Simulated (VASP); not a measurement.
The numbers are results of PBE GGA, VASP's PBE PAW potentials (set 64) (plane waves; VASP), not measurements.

VASP ran on this input.

### INCAR
```
ALGO  =  Normal
EDIFF  =  1E-8
ENCUT  =  400
GGA  =  PE
ISIF  =  2
ISMEAR  =  1
LASPH  =  .True.
LCHARG  =  .False.
LMAXMIX  =  4
LREAL  =  .False.
LWAVE  =  .False.
NELM  =  100
PREC  =  Accurate
SIGMA  =  0.1
SYSTEM  =  SiTe2
```

KPOINTS:
```
Automatic mesh
0
Gamma
8 8 4
0 0 0
```

### POSCAR
```
SiTe2
1
    3.8004700000     0.0000000000     0.0000000000
   -1.9002350000     3.2913040000     0.0000000000
    0.0000000000     0.0000000000     7.0790900000
Si Te
1 2
Direct
  0.0000000000   0.0000000000   0.0000000000
  0.3333330000   0.6666670000   0.7734100000
  0.6666670000   0.3333330000   0.2265900000
```

POTCAR, in this order: Si Te (PBE.64 set). Program: vasp_std.

Question: Predict the energy per atom (σ→0), largest force.

Answer: 
```json
{
  "energy per atom (σ→0)": "-3.857 eV/atom",
  "largest_force": "0.251 eV/Å"
}
```

File OSZICAR:
```
...
DAV:  11    -0.115710605544E+02   -0.34555E-05   -0.13883E-05  1028   0.253E-02    0.138E-02
DAV:  12    -0.115710615187E+02   -0.96436E-06   -0.27890E-06   928   0.121E-02    0.570E-03
DAV:  13    -0.115710622601E+02   -0.74141E-06   -0.76892E-07   988   0.609E-03    0.373E-03
DAV:  14    -0.115710624566E+02   -0.19650E-06   -0.66703E-08   996   0.183E-03    0.134E-03
DAV:  15    -0.115710624460E+02    0.10601E-07   -0.11695E-07   884   0.208E-03    0.567E-04
DAV:  16    -0.115710624309E+02    0.15113E-07   -0.32372E-09   692   0.417E-04    0.478E-04
DAV:  17    -0.115710624222E+02    0.87534E-08   -0.10526E-09   456   0.228E-04
   1 F= -.11571062E+02 E0= -.11570621E+02  d E =-.132306E-02
```

The structure comes from a computed database's SiTe2 entry (P-3m1); how it stands against other phases isn't given here. The cell was not relaxed at this level. The run is one of a series of settings (EDIFF = 1E-8 against the base run), some of them coarse on purpose.
